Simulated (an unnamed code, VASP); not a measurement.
# One structure in several programs: V3Re (P1, 4 atoms in the cell)

Self-consistent single point.

```
CELL_PARAMETERS angstrom
      0.00000     3.00145     3.00145
      3.00145     0.00000     3.00145
      3.00145     3.00145     0.00000
ATOMIC_POSITIONS crystal
  V  0.76781 0.74881 0.74758
  V  0.25730 0.24710 0.25073
  V  0.98491 0.99468 0.99541
  Re 0.48998 0.50941 0.50629
```

Shared settings, as the unnamed code writes them: kpoints.mp_grid.grid = 5 5 5; magnetization.spin_orbit = true; scf.occupations.method = gaussian; scf.occupations.width = 0.1 eV. Potentials and cutoffs stand in the table.

```
code                                                                model  pressure (GPa)  largest force (eV/Å)   cutoff
------  -----------------------------------------------------------------  --------------  --------------------  -------
unnamed      LDA (PW92) with spin-orbit coupling, PAW files made with PBE          -10.55                 1.108  default
VASP    LDA (PZ), spin-orbit coupling, VASP's LDA PAW potentials (set 64)          -10.57                 1.121   300 eV
```

The unnamed code's pressure is given at a fixed set of plane waves, as the other plane-wave codes print theirs; with its correction for the finite basis it is -10.46 GPa. The same LDA comes in different parametrisations, which differ slightly.

VASP's run is marked for a possible Pulay error in its stress at this cutoff; no cutoff test was made.

The starting cell comes from a database of computed structures (which also holds hypothetical and non-ambient phases and stackings), without a prior relaxation at this level. Its atoms were displaced at random from the sites of space group no. 225.

Keys are those of the unnamed code.
